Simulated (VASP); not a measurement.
```
Be2C
1.0
    0.00000     2.18596     2.18596
    2.18596     0.00000     2.18596
    2.18596     2.18596     0.00000
Be C
2 1
Direct
  0.25000   0.25000   0.25000
  0.75000   0.75000   0.75000
  0.00000   0.00000   0.00000
```

Calculation: PBE GGA, VASP's PBE PAW potentials (set 64) (plane waves; VASP). Numerical set-up: 520 eV cut-off, 9×9×9 Γ-centred mesh, Gaussian smearing of 0.050 eV, potentials Be C.

Give the stress tensor in GPa (positive for a compressed cell).

```
-5.38   0.00   0.00
 0.00  -5.38   0.00
 0.00   0.00  -5.38
```
The pressure is its mean diagonal, -5.38 GPa.

The compound is Be2C in the antifluorite structure. This cell is one point of a volume scan, at 1.03 of the reference volume.
